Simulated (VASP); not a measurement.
Input of a VASP 6.6.1 run:

File INCAR:

```
SYSTEM = MgCuAgAsS
PREC = Accurate ; ENCUT = 520
EDIFF = 1E-7 ; ISMEAR = -1
SIGMA = 0.1 ; LREAL = .False.
LASPH = .True. ; NELM = 100
ALGO = Fast ; ISIF = 2
LWAVE = .False. ; LCHARG = .False.
GGA = PE ; NBANDS = 46
```

The input KPOINTS:

```
Automatic mesh
0
Gamma
  5 5 2
  0.5 0 0
```

POSCAR

```
MgCuAgAsS
1.0
    3.9095240000      0.0018300000     -0.0697270000
    0.0018300000      4.0159930000     -0.0763950000
   -0.2112210000     -0.2314190000     11.5424720000
Cu As Mg Ag S
2 2 2 2 2
Direct
    0.5647290000      0.6873770000      0.2723810000
    0.0593850000      0.2203850000      0.2756760000
    0.1105990000      0.6945790000      0.1090710000
    0.5587270000      0.1388160000      0.4397880000
    0.0762660000      0.6456630000      0.4126350000
    0.5745740000      0.1292220000      0.1377810000
    0.8779710000      0.1683410000      0.6619330000
    0.3387950000      0.7519000000      0.8800280000
    0.2684550000      0.6987480000      0.6850290000
    0.7453770000      0.3065440000      0.8996650000
```

Potentials or basis: VASP PAW PBE potentials, release 64 (Cu, As, Mg, Ag, S).

Command:

```bash
$ cat potpaw_PBE.64/Cu/POTCAR potpaw_PBE.64/As/POTCAR potpaw_PBE.64/Mg/POTCAR potpaw_PBE.64/Ag/POTCAR potpaw_PBE.64/S/POTCAR > POTCAR
$ mpirun -np 1 vasp_std > vasp.out
```

Problem. Predict the pressure.

Solution. 3.2 GPa.

Problem. What does it give for the band gap on the k mesh?

Solution. None (metal or under the smearing width).

Problem. Estimate the largest force.

Solution. 2.686 eV/Å.

Stress tensor (GPa, compression positive):
```
 3.92 -0.52  2.60
-0.52  3.00  2.39
 2.60  2.39  2.72
```

Caveat: the run has no spin polarisation. With open d or f shells a metallic result of PBE can be an artefact of self-interaction; +U or a hybrid may open a gap.

Time and hardware: the PBE single point behind this (10 atoms in its input) needed 9.4 min of wall time on one MPI rank of Intel Xeon Platinum 8375C (Ice Lake). The host was shared with other jobs.
